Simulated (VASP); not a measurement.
Set up this calculation in VASP 6.6.1, as the native input.

```
Task                   : single point
Functional             : PBE
Potentials or basis    : VASP PAW PBE potentials, release 64 (Ti_sv, Ta_pv, Se)
Cutoff                 : 520 eV
k mesh                 : 8 × 8 × 8
Occupations            : gaussian, width 0.1 eV
Spin                   : no spin polarisation
Dipole correction      : no
Further INCAR settings : ALGO = Fast; EDIFF = 1e-06; NBANDS = 32
```

The structure of TaTiSe4 lies in POSCAR:

```
TaTiSe4
1.0
   -3.5746646522      3.5746646522      2.8992578882
    3.5746646522     -3.5746646522      2.8992578882
    3.5746646522      3.5746646522     -2.8992578882
Ti Ta Se
1 1 4
Direct
    0.5000000000      0.5000000000      0.0000000000
    0.0000000000      0.0000000000      0.0000000000
    0.2493631468      0.2493631468      0.4987262936
    0.7506368532      0.7506368532      0.5012737064
    0.2493631468      0.7506368532      0.0000000000
    0.7506368532      0.2493631468      0.0000000000
```

The cell was built by a generator and needn't be a form met in nature.

The cell isn't the ideal one: random cell by space group and Wyckoff sites (I4/mmm, No. 139).

One way to write it, as run:

INCAR

```
SYSTEM = TaTiSe4
PREC = Accurate
ENCUT = 520
EDIFF = 1E-6
ISMEAR = 0
SIGMA = 0.1
LREAL = .False.
LASPH = .True.
NELM = 100
ALGO = Fast
ISIF = 2
LWAVE = .False.
LCHARG = .False.
GGA = PE
NBANDS = 32
```

KPOINTS

```
Automatic mesh
0
Gamma
  8 8 8
  0 0 0
```

Potentials or basis: VASP PAW PBE potentials, release 64 (Ti_sv, Ta_pv, Se).

Command:

```console
$ cat potpaw_PBE.64/Ti_sv/POTCAR potpaw_PBE.64/Ta_pv/POTCAR potpaw_PBE.64/Se/POTCAR > POTCAR
$ mpirun -np 1 vasp_std > vasp.out
```

It gave:

The pressure is 0.1 GPa, the largest force is 0.015 eV/Å and the band gap on the k mesh is none (metal or under the smearing width).

Run time: 9.9 min on 1 thread of Intel(R) Xeon(R) Platinum 8488C (Sapphire Rapids), on a shared host, peak memory 0.53 GiB.
